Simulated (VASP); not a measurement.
Given:

```xyz
2
Lattice="2.8379 0.0000 0.0000 0.0000 2.7812 0.0000 0.0000 0.0000 3.6463" Properties=species:S:1:pos:R:3 pbc="T T T"
Cu     0.0000     0.0000     0.0000
Au     1.4190     1.3906     1.8232
```

Method: PBE GGA, VASP's PBE PAW potentials (set 64) (plane waves; VASP 6.6.1). Settings: 480 eV cut-off, 12×12×10 Γ-centred mesh, first-order Methfessel-Paxton smearing of 0.10 eV, potentials Cu Au.

Question: Give the stress tensor in GPa (positive for a compressed cell).

Answer: 
```
6.43  0.00  0.00
0.00  7.87  0.00
0.00  0.00  5.29
```
The pressure is its mean diagonal, 6.53 GPa.

The compound is CuAu in the L1_0 structure. This cell was strained or had an atom moved on purpose.
